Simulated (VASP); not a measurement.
All values below come from PBEsol GGA, VASP's PBE PAW potentials (set 64) (plane waves; VASP 6.6.1).

VASP ran on this input.

File POSCAR:
```
TiRu
1
    3.0416514509     0.0000000000    -0.0000000000
   -0.0000000000     3.0416514509     0.0000000000
   -0.0000000000     0.0000000000     3.0416514509
Ti Ru
1 1
Direct
  0.0000000000   0.0000000000   0.0000000000
  0.5000000000   0.5000000000   0.5000000000
```

**KPOINTS**
```
k-points along high-symmetry lines
15
Line-mode
Reciprocal
  0.000000   0.000000   0.000000 ! GAMMA
  0.000000   0.500000   0.000000 ! X

  0.000000   0.500000   0.000000 ! X
  0.500000   0.500000   0.000000 ! M

  0.500000   0.500000   0.000000 ! M
  0.000000   0.000000   0.000000 ! GAMMA

  0.000000   0.000000   0.000000 ! GAMMA
  0.500000   0.500000   0.500000 ! R

  0.500000   0.500000   0.500000 ! R
  0.000000   0.500000   0.000000 ! X

  0.500000   0.500000   0.500000 ! R
  0.500000   0.500000   0.000000 ! M
```

**INCAR**
```
! general
SYSTEM  = TiRu
PREC    = Accurate
ENCUT   = 400   ! plane-wave cut-off (eV)
LREAL   = .FALSE.
LASPH   = .TRUE.
ICHARG  = 11   ! fixed density

! electronic loop
EDIFF   = 1E-7   ! SCF stop (eV)
NELM    = 100
ALGO    = Normal   ! blocked Davidson
LMAXMIX = 4   ! l cut-off of mixed one-centre charges

! smearing
ISMEAR  = 0   ! Gaussian
SIGMA   = 0.05   ! width (eV)

! functional
GGA     = PS   ! PBEsol

! output
LWAVE   = .FALSE.
LCHARG  = .FALSE.
LORBIT  = 11
```

POTCAR, in this order: Ti_sv Ru_pv (PBE.64 set). Program: vasp_std. Read from the step before: CHGCAR.

What VASP printed:

OSZICAR:
```
       N       E                     dE             d eps       ncg     rms          rms(c)
DAV:   1     0.238904158422E+03    0.23890E+03   -0.13322E+04  3060   0.158E+03
DAV:   2    -0.762753927918E+01   -0.24653E+03   -0.24345E+03  3268   0.463E+02
DAV:   3    -0.194842683035E+02   -0.11857E+02   -0.11487E+02  4444   0.980E+01
DAV:   4    -0.197354007052E+02   -0.25113E+00   -0.25072E+00  3739   0.130E+01
DAV:   5    -0.197427165360E+02   -0.73158E-02   -0.73139E-02  4328   0.178E+00
DAV:   6    -0.197428476329E+02   -0.13110E-03   -0.13109E-03  3821   0.185E-01
DAV:   7    -0.197428501053E+02   -0.24724E-05   -0.24717E-05  4407   0.224E-02
DAV:   8    -0.197428501488E+02   -0.43511E-07   -0.43074E-07  3358   0.248E-03
   1 F= -.19742850E+02 E0= -.19742506E+02  d E =-.687715E-03
```

**OUTCAR**
```
 val. band max:       11.8282906553   @ k =   0.1429   0.5000   0.1429

 cond. band min:      11.9154941434   @ k =   0.5000   0.5000   0.1429



 k-point     1 :       0.0000    0.0000    0.0000
  band No.  band energies     occupation
      1     -45.4213      2.00000
      2     -31.1602      2.00000
      3     -31.1602      2.00000
      4     -31.1602      2.00000
      5     -21.6422      2.00000
      6     -21.6422      2.00000
      7     -21.6422      2.00000
      8       4.1316      2.00000
      9       6.3314      2.00000
     10       6.3314      2.00000
     11       9.9303      2.00000
     12       9.9303      2.00000
     13       9.9303      2.00000
     14      13.0157      0.00000
     15      13.0157      0.00000
     16      14.8213      0.00000
     17      14.8213      0.00000

 k-point     2 :       0.0000    0.0357    0.0000
  band No.  band energies     occupation
      1     -45.4210      2.00000
      2     -31.1621      2.00000
      3     -31.1599      2.00000
      4     -31.1599      2.00000
      5     -21.6457      2.00000
      6     -21.6422      2.00000
      7     -21.6422      2.00000
      8       4.1591      2.00000
      9       6.3445      2.00000
     10       6.3521      2.00000
     11       9.9258      2.00000
     12       9.9258      2.00000
     13       9.9393      2.00000
     14      12.9900      0.00000
     15      13.0250      0.00000
     16      14.7690      0.00000
     17      14.7824      0.00000

 k-point     3 :       0.0000    0.0714    0.0000
  band No.  band energies     occupation
      1     -45.4206      2.00000
      2     -31.1679      2.00000
      3     -31.1592      2.00000
      4     -31.1592      2.00000
      5     -21.6563      2.00000
      6     -21.6424      2.00000
      7     -21.6424      2.00000
      8       4.2404      2.00000
      9       6.3833      2.00000
     10       6.4136      2.00000
     11       9.9127      2.00000
     12       9.9127      2.00000
...
```

The density is held fixed in this step, so its total energy and stress have no physical meaning.

The structure comes from a computed database's TiRu entry (Pm-3m); how it stands against other phases isn't given here. It was relaxed first.
